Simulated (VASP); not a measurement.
All values below come from PBE GGA + U (Dudarev), VASP's PBE PAW potentials (set 64) (plane waves; VASP).

Input for VASP

**KPOINTS**
```
Automatic mesh
0
Gamma
12 12 12
0 0 0
```

INCAR:
```
LORBIT=10
ISMEAR=1   ! Methfessel-Paxton
LCHARG=.False.
LDAU=.True.
ENCUT=400   ! plane-wave cut-off (eV)
ALGO=Normal   ! blocked Davidson
LDAUTYPE=2   ! Dudarev
LDAUPRINT=1
NELM=100   ! most electronic steps
LDAUU=0 6.0
GGA=PE
LMAXMIX=4   ! l cut-off of mixed one-centre charges
LWAVE=.False.
EDIFF=1E-6   ! SCF stop (eV)
LREAL=.False.   ! projection in real space or not
ISIF=2
LDAUJ=0 0
PREC=Accurate
SIGMA=0.1   ! width (eV)
LDAUL=-1 2
LASPH=.True.
SYSTEM=MoSi2
```

File POSCAR:
```
MoSi2
1
   -1.6420560000     1.6341610000     3.9842860000
    1.6420560000    -1.6341610000     3.9842860000
    1.6420560000     1.6341610000    -3.9842860000
Si Mo
2 1
Direct
  0.6650000000   0.6650000000   0.0000000000
  0.3350000000   0.3350000000   0.0000000000
 -0.0000000000   0.0089420000   0.0089420000
```

POTCAR, in this order: Si Mo_sv (PBE.64 set). Program: vasp_std.

Task: What does the run give for the energy per atom (σ→0), pressure, largest force, band gap (on the k-mesh)?

Result: 
| Quantity | Value |
|---|---|
| energy per atom (σ→0) | -5.385 eV/atom |
| band gap (on the k-mesh) | none (metal, semimetal or under 0.01 eV) |
| pressure | -5.40 GPa |
| largest force | 0.347 eV/Å |

File OSZICAR:
```
...
DAV:   9    -0.161453474953E+02   -0.12683E-01   -0.19071E-02 10815   0.805E-01    0.384E-01
DAV:  10    -0.161535700526E+02   -0.82226E-02   -0.22258E-02 10501   0.790E-01    0.131E-01
DAV:  11    -0.161541553885E+02   -0.58534E-03   -0.17831E-03 11108   0.230E-01    0.516E-02
DAV:  12    -0.161542823020E+02   -0.12691E-03   -0.32029E-04 10570   0.915E-02    0.266E-02
DAV:  13    -0.161543074913E+02   -0.25189E-04   -0.11473E-04 10892   0.511E-02    0.603E-03
DAV:  14    -0.161543085963E+02   -0.11050E-05   -0.41548E-06  9238   0.116E-02    0.228E-03
DAV:  15    -0.161543089703E+02   -0.37397E-06   -0.70407E-07  4746   0.501E-03
   1 F= -.16154309E+02 E0= -.16154322E+02  d E =0.393553E-04
```

The compound is MoSi2 in a slightly distorted MoSi2 type structure: the cell is orthorhombic instead of tetragonal, and Mo is shifted off its symmetric site (space group Imm2). The run is not spin-polarised. The cell was not relaxed at this level. The run is one of a series of settings (LDAU = .TRUE., LDAUJ = 0 0, LDAUL = -1 2, LDAUTYPE = 2, LDAUU = 0 6.0 against the base run), some of them coarse on purpose.
